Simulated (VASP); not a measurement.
# Calculated records

## ZrC(111), strained in VASP

The cell holds 7 atoms: 4 Zr and 3 C. Its edges and angles: a = 3.267 Å, b = 3.267 Å, c = 26.253 Å, α = 90.0°, β = 90.0°, γ = 120.0°. Vacuum lies along c.

```
method                                           : PBEsol; plane waves and PAW (Zr_sv, C) (and 1 further level or step)
program                                          : VASP 6.6.1
settings of one run                              : PAW datasets (Zr_sv, C), PAW release PBE 64, 12×12×1 k-mesh, ENCUT 400 eV, ISMEAR -1, SIGMA 0.1 eV
notes                                            : Values taken over the cell’s volume include its vacuum. The cell in the plane was kept as given and was not relaxed here.
work function of the clean slab                  : 4.48 eV
polarisability per area of the slab or monolayer : 1.01 Å
```

The work function is 4.48 eV at both faces. The atom that ends on top (Zr) moved inwards by 0.21 Å, counted from the mean of all atoms.

Measured cost of this study's runs, whether or not they are used above (VASP, PBEsol, Zr4C3, 7 atoms, k-mesh 12×12×1, cutoff 400 eV), all on 2 MPI ranks of Intel Xeon Platinum 8488C (Sapphire Rapids), shared host:

| run | runs | wall time |
| --- | --- | --- |
| relaxation of atoms | 1 | 3.2 min |
| SCF and DOS | 1 | 58 s |
| SCF | 2 | 55 to 56 s each |

[Lines on the potential files, build, host, timing and source positions are cut from VASP's logs without a mark.]

[Logs are printed without paths, hosts, clocks, repeated set-up lines and the standing remarks that a program may print on its own settings, such as how far it seeks lower states.]

[Hosts, paths, dates, database ids (printed as entryN), source tags and the programs' standing remarks are cut or masked in the printed files.]

[Runs that stopped without an error message from VASP are left out.]

[In band tables of VASP the shares of atoms and orbitals are scaled to a sum of 1 inside the atoms' spheres.]
